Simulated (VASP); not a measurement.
Cost and result of VASP (PAW) for the bulk modulus of CoPt (L1_0). Static lattice, third-order Birch-Murnaghan fit over five volumes. The cost counts the five points of the equation of state, each on the mesh and cut-off of its row, so the ratios hold those differences too. With PBE it took about 10 core-minutes. Costs are core time on shared hosts, one run each; read them as rough ratios.

Unless said otherwise, spin-orbit coupling is left out, though it shifts the bands of the heavy elements here.

```
level     k-mesh  cut-off (eV)  bulk modulus (GPa)  cost over PBE
------  --------  ------------  ------------------  -------------
PBE     13×13×10           520                 217      reference
PBEsol  14×14×10           520          (withheld)     (withheld)
r2SCAN  14×14×10           520          (withheld)     (withheld)
```

### Question
What belongs in the gaps?

### Answer

- PBEsol, bulk modulus (GPa): 250
- PBEsol, cost over PBE: within a factor of 2
- r2SCAN, bulk modulus (GPa): 228
- r2SCAN, cost over PBE: about 5 times

Left out are levels that failed, ran on another kind of processor or have no fit band path; at most nine are shown.

The compound is CoPt in the L1_0 structure.
